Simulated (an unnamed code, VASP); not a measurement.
# Al2O3 (amorphous Al2O3 at 3.05 g/cm^3): VASP beside the unnamed code, part 3 of 4

Aim: how closely do two programs agree when they are given the same cell, functional and k mesh? Of the first pair: The structure shown is the start of the unnamed-code relaxation below; VASP solves that cell, so the two are compared at the walk's first step.

VASP 6.6.1 and the unnamed code.

So far. Step 3 (VASP: single point, PBE, start cell, pair 1): The run ends at a pressure of 1.76 GPa, with forces up to 0.35 eV/Å.

## 6. VASP: single point, PBE, start cell, pair 2

Level of this step: PBE; plane waves and PAW (Al, O) (VASP).

The same cell, functional and mesh now go to VASP, with its own data sets.

File INCAR:

```
SYSTEM = Al2O3
PREC = Accurate
ENCUT = 520
EDIFF = 1E-06
NELM = 120
ISMEAR = 0
SIGMA = 0.01
LREAL = Auto
ALGO = Normal
GGA = PE
NBANDS = 280
LORBIT = 11
LWAVE = .FALSE.
LCHARG = .FALSE.
ISIF = 2
LASPH = .TRUE.
GGA_COMPAT = .FALSE.
EFERMI = MIDGAP
NCORE = 2
```

File POSCAR:

```
Al2O3
1.0
   10.3658900000     -0.0076600000      0.0467800000
   -0.0077400000      9.8649600000     -0.0289600000
    0.0472500000     -0.0289600000      9.8577600000
Al O
36 54
Direct
    0.9439339282      0.5029067991      0.5222694559
    0.3780172050      0.6453125546      0.5589408351
    0.4797759810      0.4889450910      0.0672887075
    0.1695189293      0.1746316512      0.3499909956
    0.0244838064      0.9955185908      0.0954258235
    0.7372757460      0.3981281448      0.9071371216
    0.0825595223      0.9502554723      0.5386677363
    0.4784731519      0.0863326830      0.9220773503
    0.2484680191      0.7404462149      0.0748973386
    0.2696008375      0.5010389507      0.3095326079
    0.0786716311      0.3051766994      0.1261501252
    0.6499372665      0.1657813956      0.4022208863
    0.9316956753      0.7356333051      0.7098183783
    0.0230832795      0.3559723497      0.8037352424
    0.2866816446      0.3052913084      0.8836520943
    0.7228570544      0.8092742233      0.9123189577
    0.7582810838      0.7250775304      0.2297099804
    0.2344289096      0.3824693762      0.6094396423
    0.5407795042      0.2944771675      0.6755216594
    0.2657463338      0.8507467752      0.3193125023
    0.0230332449      0.7300210681      0.2918577765
    0.5332713741      0.8813371542      0.4547967377
    0.3256170454      0.0838554788      0.5468479745
    0.5427308641      0.9075218149      0.1764186673
    0.6058105302      0.9845358420      0.7101585291
    0.8201591542      0.3966429639      0.2791627850
    0.8098183627      0.9177019646      0.4934379967
    0.9549374391      0.6043331407      0.9947320197
    0.8749778641      0.0853423663      0.8769578536
    0.9184981538      0.2153078709      0.5548286804
    0.5672991966      0.5799819022      0.3540315467
    0.4445910180      0.7449805002      0.8631653304
    0.1980594325      0.6335494047      0.8156906204
    0.6633412536      0.5869850948      0.6734560371
    0.7244988413      0.1447099403      0.1004182232
    0.2027670992      0.9815354110      0.8409658807
    0.3717835772      0.3132173220      0.7123097679
    0.5026925916      0.9156558822      0.8514511851
    0.0348686098      0.1110658939      0.4659360052
    0.9093604936      0.6792396821      0.1487083168
    0.8558273208      0.0291484156      0.0722485165
    0.9348659730      0.3933384166      0.1487110713
    0.4438444754      0.5020984644      0.2548832318
    0.0877304770      0.6800889806      0.6933209314
    0.7259262505      0.5476334840      0.2977147583
    0.7708560905      0.2278058998      0.9492863096
    0.5719359907      0.1533138349      0.7822451351
    0.1139835084      0.2890118758      0.9501892555
    0.6466609031      0.4791979513      0.0316021871
    0.8309038163      0.6105817840      0.6215522358
    0.5836920022      0.0089389918      0.3318962687
    0.2061092551      0.9966634829      0.6583769115
    0.1167615149      0.8288280240      0.4164679152
    0.3799275445      0.7885077655      0.4553633051
    0.4758968589      0.0097302616      0.5816046783
    0.3734368213      0.8644388897      0.1690104827
    0.9345756355      0.8909602323      0.6156147807
    0.4003523854      0.3471860060      0.0037763165
    0.1275056316      0.6196242824      0.9838421310
    0.2815686279      0.5143274918      0.4925178888
    0.1919356208      0.3474126966      0.2604326260
    0.7201179537      0.2423950509      0.2521194108
    0.1918465432      0.4460437484      0.7850204149
    0.6538851927      0.4193578869      0.7437851860
    0.8548487134      0.8303544644      0.3441103499
    0.7794285855      0.0978485375      0.5076479874
    0.3590501506      0.6555380564      0.7322645323
    0.4015440688      0.6418539521      0.0064825943
    0.2537633192      0.2405541502      0.5011478673
    0.2774654018      0.0288763868      0.3777284524
    0.0064620779      0.5768833168      0.3826431405
    0.2604380312      0.8204727074      0.8990153542
    0.5460309781      0.5868464632      0.5364049991
    0.9303524917      0.2008211189      0.7412225384
    0.9023056314      0.4658418886      0.8805226465
    0.8784920273      0.7328362326      0.8829721032
    0.8552422917      0.3567614252      0.4553188124
    0.0427985985      0.3788086937      0.6113526989
    0.3098739741      0.1137193570      0.8965218679
    0.0432994515      0.0079981932      0.9105725925
    0.7544476312      0.9628175308      0.8175883908
    0.1116755817      0.8553702478      0.1566935428
    0.5669852599      0.0669131023      0.0743083858
    0.6710500444      0.8090058893      0.0853071174
    0.5617783583      0.2764667667      0.5017393897
    0.6178469174      0.6961853927      0.8117522287
    0.5909322885      0.7586426099      0.3160379719
    0.6641537575      0.8594219280      0.5758123292
    0.2223802264      0.6604667715      0.2442973019
    0.0844645028      0.1352525927      0.1904150300
```

File KPOINTS:

```
Automatic mesh
0
Gamma
1 1 1
0 0 0
```

PAW data sets: Al and O (PBE family, release 64).

The run is started by

```bash
$ mpirun -np 8 vasp_gam
```

Numbers of over 12 decimals in the logs are rounded to 6 here.

The program printed:

```text
[... set-up lines as in an earlier step ...]
 entering main loop
       N       E                     dE             d eps       ncg     rms          rms(c)
DAV:   1     0.366186008643E+04    0.36619E+04   -0.25336E+05   568   0.152E+03
DAV:   2    -0.435420449918E+03   -0.40973E+04   -0.39374E+04   696   0.359E+02
DAV:   3    -0.751861585339E+03   -0.31644E+03   -0.31413E+03   672   0.105E+02
DAV:   4    -0.757452279812E+03   -0.55907E+01   -0.55720E+01   664   0.154E+01
[...]
DAV:  16    -0.663641429370E+03    0.39518E-05   -0.19596E-05   656   0.178E-02    0.783E-03
DAV:  17    -0.663641429996E+03   -0.62601E-06   -0.24009E-05   656   0.128E-02    0.581E-03
DAV:  18    -0.663641429511E+03    0.48535E-06   -0.36660E-06   552   0.510E-03
   1 F= -.66364143E+03 E0= -.66364143E+03  d E =0.000000E+00
```

Hardware: 8 MPI ranks of AMD EPYC 9R45 (Zen 5), shared host.

OUTCAR, selected parts (step 6):

```text
  Total      -21.2837795     -6.4782174     -6.3885389      0.1202492     -0.5146639      0.2618459
  in kB      -33.8292641    -10.2967298    -10.1541913      0.1911288     -0.8180268      0.4161879
  external PRESSURE =     -18.0933951 kB  Pullay stress =       0.0000000 kB

 POSITION                                       TOTAL-FORCE (eV/Angst)
 -----------------------------------------------------------------------------------
      9.80550      4.93880      5.17800        -0.033199     -0.006592      0.039937
      3.93990      6.34690      5.50890         0.131099     -0.116749     -0.052531
      4.97270      4.81780      0.67160         0.166118     -0.026879     -0.046330
      1.77240      1.71130      3.45300        -0.019146     -0.052831      0.043080
      0.25060      9.81780      0.91300        -0.142710      0.003310     -0.036769
[...]
8.51180      3.89850      2.77880         0.009480      0.010024     -0.077381
      8.41070      9.03260      4.87550        -0.022561     -0.049927      0.154980
      9.94110      5.92560      9.83300         0.174346      0.036715     -0.047564
      9.11070      0.80980      8.68330        -0.025972     -0.068598      0.016800
      9.54560      2.10090      5.50610         0.006194     -0.081895     -0.073657
      5.89280      5.70690      3.49970         0.105600     -0.089737     -0.112814
      4.64360      7.32080      8.50810         0.034478     -0.044677     -0.035265
      2.08670      6.22480      8.03180        -0.010440      0.081380     -0.092472
[...]
-----------------------------------------------------------------------------------
    total drift:                                0.008229      0.012333     -0.041307

  FREE ENERGIE OF THE ION-ELECTRON SYSTEM (eV)
  ---------------------------------------------------
  free  energy   TOTEN  =      -663.6414295108 eV

  energy  without entropy=     -663.6414295108  energy(sigma->0) =     -663.64142951

[... 1 part as in an earlier step ...]

[... 2 further parts left out ...]
[key lines of the parts left out:]
E-fermi :   5.6435
```

The run ends at a pressure of -1.81 GPa, with forces up to 0.24 eV/Å.

## 7. Comparison

Forces on 10 of the 90 atoms, those with the largest forces and the largest differences (eV/Å; atoms numbered as in POSCAR):

```tsv
atom	unnamed code x, y, z	VASP x, y, z
Al1	-0.016, -0.002, 0.011	-0.033, -0.007, 0.040
Al6	0.058, 0.083, 0.010	0.076, 0.076, -0.015
Al11	-0.164, 0.127, 0.068	-0.153, 0.126, 0.060
Al13	0.227, -0.132, -0.001	0.207, -0.114, -0.008
Al16	0.125, -0.120, -0.061	0.123, -0.128, -0.058
Al19	-0.173, 0.071, 0.067	-0.166, 0.082, 0.083
Al28	0.176, 0.043, -0.042	0.174, 0.037, -0.048
Al33	-0.042, 0.090, -0.092	-0.010, 0.081, -0.092
O44	-0.218, 0.070, 0.120	-0.206, 0.065, 0.111
O49	-0.232, -0.045, -0.012	-0.238, -0.036, -0.003
```

The forces differ by 8.4 meV/Å r.m.s., which is 12.1 % of the r.m.s. force of 0.070 eV/Å (both taken over all components).

## 8. The unnamed code: single point, PBE, pair 3

A single point takes one fixed geometry, so differences don't come from the geometry; what else differs is listed under the comparison. The cell compared in this pair holds 999.19 Å³, against 1008.01 Å³ for the pair before.

The cell is taken from a series of runs on this material, whose earlier steps may have relaxed, scaled, displaced or heated it; both programs get it as it stands.

File input.yaml:

```yaml
crystal:
  lattice:
    - [9.9973, 0.0, 0.0]
    - [0.0, 9.9973, 0.0]
    - [0.0, 0.0, 9.9973]
  atoms:
    - { symbol: Al, position: [0.93878, 0.49719, 0.5196] }
    - { symbol: Al, position: [0.37546, 0.64822, 0.5628] }
    - { symbol: Al, position: [0.47858, 0.49674, 0.07372] }
    - { symbol: Al, position: [0.1673, 0.17558, 0.35072] }
    - { symbol: Al, position: [0.02076, 0.99935, 0.09971] }
    - { symbol: Al, position: [0.74255, 0.39364, 0.91041] }
    - { symbol: Al, position: [0.08166, 0.94562, 0.53779] }
    - { symbol: Al, position: [0.48241, 0.07654, 0.91155] }
    - { symbol: Al, position: [0.24314, 0.746, 0.07564] }
    - { symbol: Al, position: [0.26702, 0.50365, 0.31224] }
    - { symbol: Al, position: [0.08401, 0.30293, 0.12352] }
    - { symbol: Al, position: [0.64452, 0.16026, 0.39724] }
    - { symbol: Al, position: [0.93127, 0.7349, 0.70583] }
    - { symbol: Al, position: [0.02648, 0.36831, 0.80255] }
    - { symbol: Al, position: [0.29014, 0.30819, 0.88088] }
    - { symbol: Al, position: [0.72766, 0.81098, 0.91292] }
    - { symbol: Al, position: [0.7574, 0.7182, 0.22869] }
    - { symbol: Al, position: [0.2365, 0.38791, 0.60736] }
    - { symbol: Al, position: [0.54822, 0.29351, 0.67606] }
    - { symbol: Al, position: [0.26759, 0.85771, 0.32065] }
    - { symbol: Al, position: [0.02688, 0.72344, 0.29135] }
    - { symbol: Al, position: [0.52897, 0.87977, 0.45032] }
    - { symbol: Al, position: [0.3211, 0.08726, 0.5516] }
    - { symbol: Al, position: [0.54665, 0.90906, 0.17216] }
    - { symbol: Al, position: [0.60707, 0.98176, 0.70382] }
    - { symbol: Al, position: [0.81069, 0.38886, 0.2786] }
    - { symbol: Al, position: [0.80872, 0.90988, 0.48818] }
    - { symbol: Al, position: [0.95469, 0.61261, 0.98967] }
    - { symbol: Al, position: [0.87459, 0.09365, 0.85977] }
    - { symbol: Al, position: [0.90865, 0.20343, 0.54705] }
    - { symbol: Al, position: [0.56743, 0.57973, 0.36259] }
    - { symbol: Al, position: [0.45289, 0.74524, 0.86339] }
    - { symbol: Al, position: [0.20682, 0.63201, 0.81975] }
    - { symbol: Al, position: [0.66506, 0.58306, 0.67764] }
    - { symbol: Al, position: [0.72426, 0.14312, 0.1028] }
    - { symbol: Al, position: [0.1965, 0.98732, 0.84244] }
    - { symbol: O, position: [0.37997, 0.3175, 0.71212] }
    - { symbol: O, position: [0.50368, 0.91169, 0.84252] }
    - { symbol: O, position: [0.03141, 0.1057, 0.46493] }
    - { symbol: O, position: [0.90455, 0.66925, 0.14426] }
    - { symbol: O, position: [0.85122, 0.0269, 0.10453] }
    - { symbol: O, position: [0.93429, 0.37118, 0.16395] }
    - { symbol: O, position: [0.4464, 0.51073, 0.25783] }
    - { symbol: O, position: [0.09209, 0.68936, 0.70767] }
    - { symbol: O, position: [0.72351, 0.53717, 0.30498] }
    - { symbol: O, position: [0.77953, 0.22518, 0.95392] }
    - { symbol: O, position: [0.57474, 0.14901, 0.77496] }
    - { symbol: O, position: [0.11068, 0.29385, 0.949] }
    - { symbol: O, position: [0.6456, 0.47097, 0.02804] }
    - { symbol: O, position: [0.83391, 0.60489, 0.62285] }
    - { symbol: O, position: [0.58165, 0.00367, 0.3303] }
    - { symbol: O, position: [0.19906, 9.0e-05, 0.65949] }
    - { symbol: O, position: [0.11549, 0.83632, 0.41096] }
    - { symbol: O, position: [0.3791, 0.78608, 0.45818] }
    - { symbol: O, position: [0.47028, 0.01152, 0.57912] }
    - { symbol: O, position: [0.37669, 0.86479, 0.17767] }
    - { symbol: O, position: [0.93403, 0.88209, 0.60803] }
    - { symbol: O, position: [0.39103, 0.36758, 0.00078] }
    - { symbol: O, position: [0.12748, 0.62475, 0.98046] }
    - { symbol: O, position: [0.28652, 0.51647, 0.49496] }
    - { symbol: O, position: [0.19235, 0.35398, 0.26218] }
    - { symbol: O, position: [0.70959, 0.23699, 0.25066] }
    - { symbol: O, position: [0.20074, 0.45409, 0.79006] }
    - { symbol: O, position: [0.65779, 0.41716, 0.74733] }
    - { symbol: O, position: [0.84753, 0.82299, 0.34608] }
    - { symbol: O, position: [0.77326, 0.08617, 0.50202] }
    - { symbol: O, position: [0.36406, 0.6688, 0.73137] }
    - { symbol: O, position: [0.40763, 0.64703, 0.00209] }
    - { symbol: O, position: [0.24682, 0.24074, 0.50995] }
    - { symbol: O, position: [0.27868, 0.03148, 0.38218] }
    - { symbol: O, position: [0.00302, 0.58394, 0.39318] }
    - { symbol: O, position: [0.25445, 0.83642, 0.90884] }
    - { symbol: O, position: [0.54899, 0.58668, 0.5399] }
    - { symbol: O, position: [0.92392, 0.20055, 0.72663] }
    - { symbol: O, position: [0.90597, 0.46732, 0.88446] }
    - { symbol: O, position: [0.88176, 0.73436, 0.87707] }
    - { symbol: O, position: [0.86204, 0.34675, 0.45109] }
    - { symbol: O, position: [0.04532, 0.39735, 0.61899] }
    - { symbol: O, position: [0.31445, 0.11716, 0.88708] }
    - { symbol: O, position: [0.03413, 0.01845, 0.9128] }
    - { symbol: O, position: [0.75754, 0.96425, 0.82166] }
    - { symbol: O, position: [0.10504, 0.85931, 0.15034] }
    - { symbol: O, position: [0.56781, 0.06238, 0.06189] }
    - { symbol: O, position: [0.667, 0.80533, 0.07801] }
    - { symbol: O, position: [0.57023, 0.26615, 0.50764] }
    - { symbol: O, position: [0.62717, 0.69325, 0.81101] }
    - { symbol: O, position: [0.59305, 0.75189, 0.31787] }
    - { symbol: O, position: [0.6612, 0.85952, 0.57145] }
    - { symbol: O, position: [0.21922, 0.65626, 0.24136] }
    - { symbol: O, position: [0.09359, 0.13507, 0.18724] }
kpoints:
  mp_grid: { grid: [1, 1, 1] }
hamiltonian:
  xc: pbe
scf:
  occupations: { method: fixed }
output:
  forces: true
```

The run is started by

```bash
$ dft run input.yaml --threads 4 --pin off --max-ram 8192MiB --backend cpu --events-out ev --progress --plain --runs-dir out
```

The program printed:

```text
[...]
Crystal: 90 atoms, lattice volume = 999.190 Å³
Basis set: ecut = 420 eV, 19549 PW (Γ), exchange–correlation on 144×144×144 points (8 copies of the dense FFT grid, shifted against one another)
Bands: 306, of which v1, the nominal top of the filled ones, is band 216 counted from 1 (215 counted from 0)
Symmetry: 1 space group operations
[...]
k-points: 1
[...]
atom   5  Al    -0.32177096     0.68167276    -0.42775806
  atom   6  Al    -0.40255371     0.09758363    -0.04187652
  atom   7  Al     0.26118032     0.66842752    -0.03673954
  atom   8  Al    -0.00160299     0.20364443    -0.37427153
[...]
atom  87  O     -0.09230593     0.46741921    -0.27577439
  atom  88  O     -0.11988924    -0.32493066     0.62016550
  atom  89  O     -0.76820299     1.14033867    -0.16985389
  atom  90  O      0.55090031     0.27957939     0.21648058
  max |Σ_I F_I| component: 5.11e-5 eV/Å
[key lines of the parts left out:]
SCF converged after 9 iterations
Free energy (F): -50114.834176 eV
Fermi energy:    5.110350 eV
```

Wall time 5.7 s (4 threads of Intel Xeon Platinum 8488C (Sapphire Rapids), shared host); peak memory 1.2 GiB.

(Part 3 of 4 ends here.)

[Lines on the potential files, build, host, timing and source positions are cut from VASP's logs without a mark.]

[Logs are printed without paths, hosts, clocks, repeated set-up lines and the standing remarks that a program may print on its own settings, such as how far it seeks lower states.]

[Hosts, paths, dates, database ids (printed as entryN), source tags and the programs' standing remarks are cut or masked in the printed files.]

[VASP runs that did not converge can be left out without a line of their own.]
